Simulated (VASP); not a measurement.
# Si (a cell with a defect) in VASP: single point with PBEsol

Aim: the single point of Si (a cell with a defect) with PBEsol.

Everything below comes from runs of VASP 6.6.1. Logs are shortened: lines on timing, memory, paths and dates and some standing lists are left out, and cuts for length are marked.

## (1) The cell of the first run

The cell holds a defect, 17 atoms: a = 7.679 Å, b = 7.679 Å, c = 7.679 Å, α = 60.00°, β = 60.00°, γ = 60.00°.

## (2) Single point, PBEsol

INCAR

```
PREC = Accurate
ENCUT = 400
EDIFF = 1E-6
ISMEAR = 0
SIGMA = 0.02
LREAL = False
LASPH = True
NELM = 120
ALGO = Normal
ISIF = 2
LWAVE = False
LCHARG = False
GGA = PS
NBANDS = 48
GGA_COMPAT = False
```

KPOINTS

```
regular mesh
0
Gamma
  2 2 2
```

POSCAR

```
Si
1.0
    0.0000000000      5.4300000000      5.4300000000
    5.4300000000      0.0000000000      5.4300000000
    5.4300000000      5.4300000000      0.0000000000
Si
17
Direct
    0.0021538674     -0.0062868324     -0.0075072744
    0.0581529466      0.1497070902      0.1485011971
    0.0021807551     -0.0063347145      0.5164993554
    0.1377418048      0.1250734807      0.6210114180
    0.0021687845      0.5177080110     -0.0075439227
    0.1377299263      0.6222319521      0.1238514733
    0.0181435543      0.4963630755      0.4951402394
    0.1377605893      0.6221909761      0.6209823204
    0.4373463168      0.0233104052      0.0220546041
    0.6275473297      0.1072230203      0.1059756906
    0.5101624309     -0.0039930018      0.4992797422
    0.6275594843      0.1071845304      0.6640230203
    0.5101496317      0.5005323204     -0.0052345304
    0.6275540516      0.6652772560      0.1059363720
    0.5101772560      0.5005424494      0.4992916206
    0.6463687845      0.6202956722      0.6190547882
    0.6515499079      0.2852556169      0.2840009208
```

Potentials or basis: VASP PAW PBE potentials, release 64 (Si).

Run with:

```sh
$ cat potpaw_PBE.64/Si/POTCAR > POTCAR
$ mpirun -np 1 vasp_std > vasp.out
```

OUTCAR:

```text
PREC = Accurate
   ENCUT = 400
   EDIFF = 1E-6
   ISMEAR = 0
   LREAL = False
   LASPH = True
   NELM = 120
   ISIF = 2
   GGA = PS

 ion  position               nearest neighbor table
   1  0.002  0.994  0.992-   6 2.33   4 2.33   2 2.35  10 2.35
   2  0.058  0.150  0.149-   1 2.35   3 2.35   5 2.35   9 2.38  17 2.55
   3  0.002  0.994  0.516-   8 2.33   4 2.33   2 2.35  12 2.35
   4  0.138  0.125  0.621-   7 2.33   1 2.33   3 2.33  11 2.34
   5  0.002  0.518  0.992-   8 2.33   6 2.33   2 2.35  14 2.35
   6  0.138  0.622  0.124-   7 2.33   1 2.33   5 2.33  13 2.34
   7  0.018  0.496  0.495-   8 2.33   6 2.33   4 2.33  16 2.33
   8  0.138  0.622  0.621-   7 2.33   5 2.33   3 2.33  15 2.34
   9  0.437  0.023  0.022-  12 2.29  10 2.29  14 2.29   2 2.38
  10  0.628  0.107  0.106-   9 2.29   1 2.35  11 2.48  13 2.48  17 2.48
  11  0.510  0.996  0.499-   4 2.34  16 2.36  17 2.41  10 2.48  12 2.48
  12  0.628  0.107  0.664-   9 2.29   3 2.35  11 2.48  15 2.48  17 2.48
  13  0.510  0.501  0.995-   6 2.34  16 2.36  17 2.41  10 2.48  14 2.48
  14  0.628  0.665  0.106-   9 2.29   5 2.35  13 2.48  15 2.48  17 2.48
  15  0.510  0.501  0.499-   8 2.34  16 2.36  17 2.41  14 2.48  12 2.48
  16  0.646  0.620  0.619-   7 2.33  15 2.36  13 2.36  11 2.36
  17  0.652  0.285  0.284-  15 2.41  13 2.41  11 2.41  14 2.48  12 2.48  10 2.48   2 2.55

  LATTYP: Found a face centered cubic cell.
 ALAT       =    10.8600000000

  Lattice vectors:

 A1 = (   0.0000000000,   5.4300000000,   5.4300000000)
 A2 = (   5.4300000000,   0.0000000000,   5.4300000000)
 A3 = (   5.4300000000,   5.4300000000,   0.0000000000)

Analysis of symmetry for initial positions (statically):
=====================================================================
 Subroutine PRICEL returns:
 Original cell was already a primitive cell.

 Routine SETGRP: Setting up the symmetry group for a
 face centered cubic supercell.

 Subroutine GETGRP returns: Found  1 space group operations
 (whereof  1 operations were pure point group operations)
 out of a pool of 48 trial point group operations.

The static configuration has the point symmetry C_1 .

Analysis of symmetry for dynamics (positions and initial velocities):
=====================================================================
 Subroutine PRICEL returns:
 Original cell was already a primitive cell.

 Routine SETGRP: Setting up the symmetry group for a
 face centered cubic supercell.

 Subroutine GETGRP returns: Found  1 space group operations
 (whereof  1 operations were pure point group operations)
 out of a pool of 48 trial point group operations.

The dynamic configuration has the point symmetry C_1 .

 Subroutine INISYM returns: Found  1 space group operations
 (whereof  1 operations are pure point group operations),
 and found     1 'primitive' translations

----------------------------------------------------------------------------------------

                                     Primitive cell

  volume of cell :     320.2060

  direct lattice vectors                    reciprocal lattice vectors
     0.000000000  5.430000000  5.430000000    -0.092081031  0.092081031  0.092081031
     5.430000000  0.000000000  5.430000000     0.092081031 -0.092081031  0.092081031
     5.430000000  5.430000000  0.000000000     0.092081031  0.092081031 -0.092081031

  length of vectors
     7.679179644  7.679179644  7.679179644     0.159489025  0.159489025  0.159489025

  position of ions in fractional coordinates (direct lattice)
     0.002153867  0.993713168  0.992492726
     0.058152947  0.149707090  0.148501197
     0.002180755  0.993665286  0.516499355
     0.137741805  0.125073481  0.621011418
     0.002168785  0.517708011  0.992456077
     0.137729926  0.622231952  0.123851473
[... 9 lines left out ...]
     0.646368784  0.620295672  0.619054788
     0.651549908  0.285255617  0.284000921

  ion indices of the primitive-cell ions
   primitive index   ion index
                 1           1
                 2           2
                 3           3
                 4           4
                 5           5
                 6           6
[... 9 lines left out ...]
                16          16
                17          17

----------------------------------------------------------------------------------------

 KPOINTS: regular mesh

Automatic generation of k-mesh.
 Grid dimensions read from file:
 generate k-points for:    2    2    2

 Generating k-lattice:

  Cartesian coordinates                     Fractional coordinates (reciprocal lattice)
    -0.046040516  0.046040516  0.046040516     0.500000000  0.000000000  0.000000000
     0.046040516 -0.046040516  0.046040516     0.000000000  0.500000000  0.000000000
     0.046040516  0.046040516 -0.046040516     0.000000000  0.000000000  0.500000000

  Length of vectors
     0.079744512  0.079744512  0.079744512

  Shift w.r.t. Gamma in fractional coordinates (k-lattice)
     0.000000000  0.000000000  0.000000000

 Subroutine IBZKPT returns following result:
 ===========================================

 Found      8 irreducible k-points:

 Following reciprocal coordinates:
            Coordinates               Weight
  0.000000  0.000000  0.000000      1.000000
  0.500000  0.000000  0.000000      1.000000
  0.000000  0.500000  0.000000      1.000000
  0.000000  0.000000  0.500000      1.000000
  0.500000  0.500000  0.500000      1.000000
  0.500000  0.500000  0.000000      1.000000
  0.000000  0.500000  0.500000      1.000000
  0.500000  0.000000  0.500000      1.000000
   k-points           NKPTS =      8   k-points in BZ     NKDIM =      8   number of bands    NBANDS=     48
   number of dos      NEDOS =    301   number of ions     NIONS =     17
   total plane-waves  NPLWV = 125000
   dimension x,y,z NGX =    50 NGY =   50 NGZ =   50
   dimension x,y,z NGXF=   100 NGYF=  100 NGZF=  100
   ions per type =              17
   NGX,Y,Z   is equivalent  to a cutoff of  10.82, 10.82, 10.82 a.u.
   NGXF,Y,Z  is equivalent  to a cutoff of  21.65, 21.65, 21.65 a.u.
 SYSTEM =  unknown system
   PREC   = accura    normal or accurate (medium, high low for compatibility)
   ISTART =      0    job   : 0-new  1-cont  2-samecut
   ICHARG =      2    charge: 1-file 2-atom 10-const
   ISPIN  =      1    spin polarized calculation?
   LNONCOLLINEAR =      F non collinear calculations
   LSORBIT =      F    spin-orbit coupling
   LASPH  =      T    aspherical Exc in radial PAW
   ENCUT  =  400.0 eV  29.40 Ry    5.42 a.u.  12.52 12.52 12.52*2*pi/ulx,y,z
   NELM   =    120;   NELMIN=  2; NELMDL= -5     # of ELM steps
   EDIFF  = 0.1E-05   stopping-criterion for ELM
   LREAL  =      F    real-space projection
   EDIFFG = 0.1E-04   stopping-criterion for IOM
   NSW    =      0    number of steps for IOM
   IBRION =     -1    ionic relax: 0-MD 1-quasi-New 2-CG
   NFREE  =      0    steps in history (QN), initial steepest desc. (CG)
   ISIF   =      2    stress and relaxation
   ISYM   =      2    0-nonsym 1-usesym 2-fastsym
   POTIM  = 0.5000    time-step for ionic-motion
   TEBEG  =    0.0;   TEEND  =   0.0 temperature during run
   PSTRESS=    0.0 pullay stress
   NELECT =      68.0000    total number of electrons
   NUPDOWN=      -1.0000    fix difference up-down
   EMIN   =  10.00;   EMAX   =-10.00  energy-range for DOS
   EFERMI =   0.00;   METHOD = LEGACY
   ISMEAR =     0;   SIGMA  =   0.02  broadening in eV -4-tet -1-fermi 0-gaus
   EFERMI_NEDOS =   21; number of points for ismear=-14 and -15
   IALGO  =     38    algorithm
   IMIX   =      4    mixing-type and parameters
     AMIX     =   0.40;   BMIX     =  1.00
     AMIX_MAG =   1.60;   BMIX_MAG =  1.00
  volume/ion in A,a.u.               =      18.84       127.11
  Fermi-wavevector in a.u.,A,eV,Ry     =   0.976715  1.845724 12.979587  0.953973
  Thomas-Fermi vector in A             =   2.107356
   LORBIT       =      0    0 simple, 1 ext, 2 COOP (PROOUT), +10 PAW based schemes
   GGA     = PS    functional components
   LHFCALC =     F    Hartree Fock is set to
   AEXX    =    0.0000 exact exchange contribution
   IVDW    =     0    specifies the selected vdW correction
   LEPSILON=     F    determine dielectric tensor
   LRPA    =     F    only Hartree local field effects (RPA)
 non-spin polarized calculation
 Gauss-broadening in eV      SIGMA  =   0.02
  energy-cutoff  :      400.00
  volume of cell :      320.21
 maximum number of plane-waves:      5817
   NGX = 25   NGY = 25   NGZ = 25

 number of electron      68.0000000 magnetization

 Free energy of the ion-electron system (eV)
  ---------------------------------------------------
  ext. energy  EPLUGINS =         0.00000000
  ---------------------------------------------------
  free energy    TOTEN  =       -93.65033242 eV

  energy without entropy =      -93.64647586  energy(sigma->0) =      -93.64840414

 E-fermi :   6.7201     XC(G=0):  -9.8233

 val. band max:        6.6108460052   @ k =   0.0000   0.0000   0.0000
 cond. band min:       6.7261310403   @ k =   0.5000   0.5000   0.0000
 fundamental gap:      0.1152850350
 Fermi energy:         6.7200719381

 k-point     1 :       0.0000    0.0000    0.0000
  band No.  band energies     occupation
      1      -6.3096      2.00000
      2      -3.9266      2.00000
      3      -3.6403      2.00000
      4      -3.6402      2.00000
      5      -3.4695      2.00000
      6      -2.8410      2.00000
[... 38 lines left out ...]
     45       8.2835      0.00000
     46       8.8053      0.00000

 k-point     2 :       0.5000    0.0000    0.0000
  band No.  band energies     occupation
      1      -5.9094      2.00000
      2      -4.9442      2.00000
      3      -3.5546      2.00000
      4      -3.4095      2.00000
      5      -3.4094      2.00000
      6      -3.0720      2.00000
[... 38 lines left out ...]
     45       9.7473      0.00000
     46       9.8289      0.00000

 k-point     3 :       0.0000    0.5000    0.0000
  band No.  band energies     occupation
      1      -5.8520      2.00000
      2      -5.0474      2.00000
      3      -3.6909      2.00000
      4      -3.4347      2.00000
      5      -3.2725      2.00000
      6      -3.0699      2.00000
[... 38 lines left out ...]
     45       9.5226      0.00000
     46       9.8981      0.00000

 k-point     4 :       0.0000    0.0000    0.5000
  band No.  band energies     occupation
      1      -5.8520      2.00000
      2      -5.0473      2.00000
      3      -3.6909      2.00000
      4      -3.4348      2.00000
      5      -3.2725      2.00000
      6      -3.0699      2.00000
[... 38 lines left out ...]
     45       9.5227      0.00000
     46       9.8981      0.00000

 k-point     5 :       0.5000    0.5000    0.5000
  band No.  band energies     occupation
      1      -5.8520      2.00000
      2      -5.0473      2.00000
      3      -3.6910      2.00000
      4      -3.4347      2.00000
      5      -3.2724      2.00000
      6      -3.0700      2.00000
[... 38 lines left out ...]
     45       9.5227      0.00000
     46       9.8980      0.00000

 k-point     6 :       0.5000    0.5000    0.0000
  band No.  band energies     occupation
      1      -5.7191      2.00000
      2      -4.7786      2.00000
      3      -4.0932      2.00000
      4      -3.8987      2.00000
      5      -3.8577      2.00000
      6      -3.7123      2.00000
[... 38 lines left out ...]
     45      10.1896      0.00000
     46      10.2853      0.00000

 k-point     7 :       0.0000    0.5000    0.5000
  band No.  band energies     occupation
      1      -5.7191      2.00000
      2      -4.7785      2.00000
      3      -4.0932      2.00000
      4      -3.8987      2.00000
      5      -3.8578      2.00000
      6      -3.7123      2.00000
[... 38 lines left out ...]
     45      10.1897      0.00000
     46      10.2852      0.00000

 k-point     8 :       0.5000    0.0000    0.5000
  band No.  band energies     occupation
      1      -5.7191      2.00000
      2      -4.7785      2.00000
      3      -4.0932      2.00000
      4      -3.8988      2.00000
      5      -3.8577      2.00000
      6      -3.7123      2.00000
[... 38 lines left out ...]
     45      10.1896      0.00000
     46      10.2853      0.00000
 [bands above 46 left out]

------------------------ aborting loop because EDIFF is reached ----------------------------------------

  FORCE on cell =-STRESS in cart. coord.  units (eV):
  Direction    XX          YY          ZZ          XY          YZ          ZX
  --------------------------------------------------------------------------------------
  -------------------------------------------------------------------------------------
  Total        5.0574477      5.0526503      5.0517859      0.8030953     -0.8010281      0.8022939
  in kB       25.3053587     25.2813547     25.2770295      4.0183541     -4.0080107      4.0143441
  external PRESSURE =      25.2879143 kB  Pullay stress =       0.0000000 kB

 VOLUME and BASIS-vectors are now :
 -----------------------------------------------------------------------------
  energy-cutoff  :      400.00
  volume of cell :      320.21
      direct lattice vectors                 reciprocal lattice vectors
     0.000000000  5.430000000  5.430000000    -0.092081031  0.092081031  0.092081031
     5.430000000  0.000000000  5.430000000     0.092081031 -0.092081031  0.092081031
     5.430000000  5.430000000  0.000000000     0.092081031  0.092081031 -0.092081031

 POSITION                                       TOTAL-FORCE (eV/Angst)
 -----------------------------------------------------------------------------------
     10.78510      5.40093      5.40756         0.012977     -0.004069     -0.003983
      1.61927      1.12213      1.12868         0.005176     -0.005790     -0.005527
      8.20019      2.81643      5.40744         0.004543     -0.014042     -0.004462
      4.05124      4.12003      1.42709        -0.013843      0.013278     -0.012197
      8.20019      5.40081      2.82293         0.004293     -0.004303     -0.013645
      4.05123      1.42039      4.12659        -0.013757     -0.012068      0.013492
[... 9 lines left out ...]
      6.72967      6.87125      6.87799        -0.014015      0.014219      0.014094
      3.09106      5.08004      5.08685         0.052619     -0.053054     -0.053301
 -----------------------------------------------------------------------------------
    total drift:                               -0.000186      0.000071      0.000119

  FREE ENERGIE OF THE ION-ELECTRON SYSTEM (eV)
  ---------------------------------------------------
  free  energy   TOTEN  =       -93.6503324162 eV

  energy  without entropy=      -93.6464758643  energy(sigma->0) =      -93.64840414
```

Wall time 1.8 min (1 thread of AMD EPYC (Zen 3), shared host); peak memory 0.31 GiB.

What came out:

| Property | Result |
| --- | --- |
| Free energy | -93.6503 eV |
| Pressure | 2.5 GPa |
| Largest force | 0.092 eV/Å |
| Band gap on the k mesh | zero (bands 34 and 35 overlap by 0.12 eV) |

Forces in eV/Å, atoms in the order of the input:
```
Si   0.013 -0.004 -0.004
Si   0.005 -0.006 -0.006
Si   0.005 -0.014 -0.004
Si  -0.014  0.013 -0.012
Si   0.004 -0.004 -0.014
Si  -0.014 -0.012  0.013
Si  -0.032  0.032  0.032
Si   0.012  0.013  0.014
Si  -0.003  0.003  0.003
Si   0.006  0.001  0.001
Si  -0.013  0.014 -0.008
Si  -0.001 -0.006  0.001
Si  -0.014 -0.008  0.014
Si  -0.001  0.001 -0.006
Si   0.008  0.014  0.014
Si  -0.014  0.014  0.014
Si   0.053 -0.053 -0.053
```

Stress tensor (GPa, compression positive):
```
 2.53  0.40  0.40
 0.40  2.53 -0.40
 0.40 -0.40  2.53
```

Caveat: the k points lie up to 0.50 Å⁻¹ apart; the PAW data sets were made with another functional, which shifts forces and pressure a little.

The gap in the log of VASP goes by the Fermi energy; the results here count the filled bands.